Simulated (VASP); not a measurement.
# VSi2As4 in VASP: single point with PBEsol+D3(BJ)

Aim: the single point of VSi2As4 with PBEsol+D3(BJ).

All numbers are computed with VASP 6.6.1; they aren't measurements. Logs are shortened: lines on timing, memory, paths and dates and some standing lists are left out, and cuts for length are marked.

## 1. The cell of the first run

The cell holds a slab with vacuum, 7 atoms: a = 3.534 Å, b = 3.534 Å, c = 27.778 Å, α = 90.00°, β = 90.00°, γ = 120.00°.

## 2. Single point, PBEsol+D3(BJ), collinear spin, ferromagnetic start

INCAR

```
SYSTEM = VSi2As4
  PREC = Accurate
  ENCUT = 520
  EDIFF = 1E-7
  ISMEAR = -1
  SIGMA = 0.05
  LREAL = .FALSE.
  LASPH = .TRUE.
  NELM = 150
  ALGO = Normal
  ISIF = 2
  LWAVE = .FALSE.
  LCHARG = .TRUE.
  ISPIN = 2
  MAGMOM = 0 -0.03 -0.03 0 0.01 0.01 0.74
  LORBIT = 11
  LMAXMIX = 4
  LDIPOL = .TRUE.
  IDIPOL = 3
  DIPOL = 0.5 0.5 0.500
  GGA = PS
  IVDW = 12
  LELF = .TRUE.
  LVHAR = .TRUE.
  LVACPOTAV = .TRUE.
  NBANDS = 34
  EFIELD = -0.1
```

KPOINTS

```
Automatic mesh
0
G
  12 12 1
  0 0 0
```

POSCAR

```
VSi2As4
1.0
    3.5335992383      0.0000000000      0.0000000000
   -1.7667996191      3.0601867072      0.0000000000
    0.0000000000      0.0000000000     27.7784815723
As Si V
4 2 1
Direct
    0.0000000000      0.0000000000      0.3239915488
    0.3333333333      0.6666666667      0.4486288120
    0.3333333333      0.6666666667      0.5513536819
    0.0000000000      0.0000000000      0.6760160055
    0.3333333333      0.6666666667      0.3646732699
    0.3333333333      0.6666666667      0.6353522502
    0.0000000000      0.0000000000      0.4999844317
```

Potentials or basis: VASP PAW PBE potentials, release 64 (As, Si, V_sv).

The run is started by

```
cat potpaw_PBE.64/As/POTCAR potpaw_PBE.64/Si/POTCAR potpaw_PBE.64/V_sv/POTCAR > POTCAR
mpirun -np 1 vasp_std > vasp.out
```

OUTCAR:

```text
SYSTEM = VSi2As4
   PREC = Accurate
   ENCUT = 520
   EDIFF = 1E-7
   ISMEAR = -1
   LREAL = .FALSE.
   LASPH = .TRUE.
   NELM = 150
   ISIF = 2
   ISPIN = 2
   LORBIT = 11
   GGA = PS
   IVDW = 12
 IVDW          = 12

 ion  position               nearest neighbor table
   1  0.000  0.000  0.324-   5 2.33   5 2.33   5 2.33
   2  0.333  0.667  0.449-   5 2.33   7 2.49   7 2.49   7 2.49   3 2.85
   3  0.333  0.667  0.551-   6 2.33   7 2.49   7 2.49   7 2.49   2 2.85
   4  0.000  0.000  0.676-   6 2.33   6 2.33   6 2.33
   5  0.333  0.667  0.365-   2 2.33   1 2.33   1 2.33   1 2.33
   6  0.333  0.667  0.635-   4 2.33   4 2.33   4 2.33   3 2.33
   7  0.000  0.000  0.500-   2 2.49   2 2.49   2 2.49   3 2.49   3 2.49   3 2.49

  LATTYP: Found a hexagonal cell.
 ALAT       =     3.5335992383
 C/A-ratio  =     7.8612428006

  Lattice vectors:

 A1 = (   3.5335992383,   0.0000000000,   0.0000000000)
 A2 = (  -1.7667996191,   3.0601867072,   0.0000000000)
 A3 = (   0.0000000000,   0.0000000000,  27.7784815723)

Analysis of symmetry for initial positions (statically):
=====================================================================
 Subroutine PRICEL returns:
 Original cell was already a primitive cell.

 Routine SETGRP: Setting up the symmetry group for a
 hexagonal supercell.

 Subroutine GETGRP returns: Found  6 space group operations
 (whereof  6 operations were pure point group operations)
 out of a pool of 24 trial point group operations.

The static configuration has the point symmetry C_3v.

Analysis of symmetry for dynamics (positions and initial velocities):
=====================================================================
 An external electric field (EFIELD) may reduce the allowed symmetry operations
 Subroutine PRICEL returns:
 Original cell was already a primitive cell.

 Routine SETGRP: Setting up the symmetry group for a
 hexagonal supercell.

 Subroutine GETGRP returns: Found  6 space group operations
 (whereof  6 operations were pure point group operations)
 out of a pool of 24 trial point group operations.

The dynamic configuration has the point symmetry C_3v.

Analysis of structural, dynamic, and magnetic symmetry:
=====================================================================
 Subroutine PRICEL returns:
 Original cell was already a primitive cell.

 Routine SETGRP: Setting up the symmetry group for a
 hexagonal supercell.

 Subroutine GETGRP returns: Found  6 space group operations
 (whereof  6 operations were pure point group operations)
 out of a pool of 24 trial point group operations.
[... 151 lines left out ...]
  ext. energy  EPLUGINS =         0.00000000
  ---------------------------------------------------
  free energy    TOTEN  =       -42.18074506 eV

  energy without entropy =      -42.16854187  energy(sigma->0) =      -42.17464346

 E-fermi :  -0.2477     XC(G=0):  -5.0616

 val. band max:       -0.2631595835   @ k =   0.0833  -0.0000   0.0000
 cond. band min:      -0.2434733016   @ k =   0.0000   0.0000   0.0000
 fundamental gap:      0.0196862820
 Fermi energy:        -0.2476711553

 spin component 1

 k-point     1 :       0.0000    0.0000    0.0000
  band No.  band energies     occupation
      1     -64.3704      1.00000
      2     -38.3849      1.00000
      3     -38.3849      1.00000
      4     -38.2340      1.00000
      5     -13.8272      1.00000
      6     -13.7472      1.00000
[... 654 lines left out ...]
     31       5.5665      0.00000
     32       6.2665      0.00000
 Fermi energy:        -0.2476711553

 spin component 2

 k-point     1 :       0.0000    0.0000    0.0000
  band No.  band energies     occupation
      1     -63.5939      1.00000
      2     -37.6246      1.00000
      3     -37.6246      1.00000
      4     -37.4396      1.00000
      5     -13.8212      1.00000
      6     -13.7430      1.00000
[... 654 lines left out ...]
     31       5.5972      0.00000
     32       6.3823      0.00000
 [bands above 32 left out]

------------------------ aborting loop because EDIFF is reached ----------------------------------------

 Edisp (eV)   -2.17053

 E8    (eV) :    -1.4379

  FORCE on cell =-STRESS in cart. coord.  units (eV):
  Direction    XX          YY          ZZ          XY          YZ          ZX
  --------------------------------------------------------------------------------------
  -------------------------------------------------------------------------------------
  Total       0.33375     0.33375     0.48664     0.00000     0.00000    -0.00000
  in kB       1.78017     1.78017     2.59565     0.00000     0.00000    -0.00000
  external pressure =        2.05 kB  Pullay stress =        0.00 kB

 VOLUME and BASIS-vectors are now :
 -----------------------------------------------------------------------------
  energy-cutoff  :      520.00
  volume of cell :      300.38
      direct lattice vectors                 reciprocal lattice vectors
     3.533599238  0.000000000  0.000000000     0.282997571  0.163388724  0.000000000
    -1.766799619  3.060186707  0.000000000     0.000000000  0.326777447  0.000000000
     0.000000000  0.000000000 27.778481572     0.000000000  0.000000000  0.035999088

 POSITION                                       TOTAL-FORCE (eV/Angst)
 -----------------------------------------------------------------------------------
      0.00000      0.00000      8.99999        -0.000000     -0.000000     -0.079094
     -0.00000      2.04012     12.46223         0.000000     -0.000000      0.012851
     -0.00000      2.04012     15.31577        -0.000000     -0.000000     -0.012712
      0.00000      0.00000     18.77870        -0.000000     -0.000000      0.079300
     -0.00000      2.04012     10.13007         0.000000      0.000000      0.029778
     -0.00000      2.04012     17.64912        -0.000000     -0.000000     -0.030367
      0.00000      0.00000     13.88881        -0.000000      0.000000      0.000243
 -----------------------------------------------------------------------------------
    total drift:                               -0.000000      0.000000     -0.000011

  FREE ENERGIE OF THE ION-ELECTRON SYSTEM (eV)
  ---------------------------------------------------
  free  energy   TOTEN  =       -44.3512762154 eV

  energy  without entropy=      -44.3390730264  energy(sigma->0) =      -44.34517462

 vacuum level on the upper side and lower side of the slab         5.304         4.320

 total charge

# of ion       s       p       d       tot
------------------------------------------
    1        1.260   1.555   0.051   2.866
    2        1.221   1.583   0.054   2.858
    3        1.221   1.583   0.054   2.857
    4        1.261   1.552   0.051   2.864
    5        0.760   0.885   0.000   1.645
    6        0.760   0.885   0.000   1.645
    7        2.237   6.200   3.112  11.549
--------------------------------------------------
tot          8.720  14.243   3.321  26.284

 magnetization (x)

# of ion       s       p       d       tot
------------------------------------------
    1        0.000   0.001   0.000   0.001
    2       -0.006  -0.038   0.007  -0.036
    3       -0.005  -0.038   0.007  -0.036
    4        0.000   0.001   0.000   0.001
    5        0.002   0.006   0.000   0.008
    6        0.002   0.006   0.000   0.008
    7        0.007   0.006   0.791   0.804
--------------------------------------------------
tot          0.001  -0.055   0.806   0.752
```

OSZICAR:

```text
N       E                     dE             d eps       ncg     rms          rms(c)
DAV:   1     0.217700248412E+03    0.21770E+03   -0.18209E+04  3184   0.943E+02
DAV:   2    -0.262493578306E+02   -0.24395E+03   -0.23302E+03  3114   0.211E+02
DAV:   3    -0.446952843989E+02   -0.18446E+02   -0.18072E+02  3220   0.528E+01
[... 30 lines left out ...]
DAV:  34    -0.421807443057E+02   -0.51231E-05   -0.13677E-07  2588   0.138E-03    0.893E-04
DAV:  35    -0.421807447821E+02   -0.47638E-06   -0.20988E-08  2542   0.649E-04    0.604E-04
DAV:  36    -0.421807448975E+02   -0.11540E-06   -0.10714E-08  2246   0.412E-04    0.295E-04
DAV:  37    -0.421807450102E+02   -0.11267E-06   -0.90495E-09  2360   0.324E-04    0.168E-04
DAV:  38    -0.421807450580E+02   -0.47798E-07   -0.35343E-09  2298   0.222E-04
   1 F= -.44351276E+02 E0= -.44345175E+02  d E =-.122032E-01  mag=     0.8746
```

Wall time 20 min (1 thread of Intel Xeon Platinum 8259CL at 2.50GHz (Skylake/Cascade Lake), shared host); peak memory 0.73 GiB.

Results:

```
Free energy                                           : -44.3513 eV
Largest force                                         : 0.079 eV/Å
Net moment                                            : 0.87 μB per cell
Site moments                                          : As +0.00, -0.04 (each value once); Si +0.01; V +0.80 μB
Valence electrons inside the program's atomic spheres : As 2.87, 2.86 (each value once); Si 1.65; V 11.55
Dispersion energy per atom                            : -0.310 eV
```

Forces on the atoms (eV/Å):
```
As   0.000  0.000 -0.079
As   0.000  0.000  0.013
As   0.000  0.000 -0.013
As   0.000  0.000  0.079
Si   0.000  0.000  0.030
Si   0.000  0.000 -0.030
V    0.000  0.000  0.000
```

Caveat: the PAW data sets were made with another functional, which shifts forces and pressure a little.
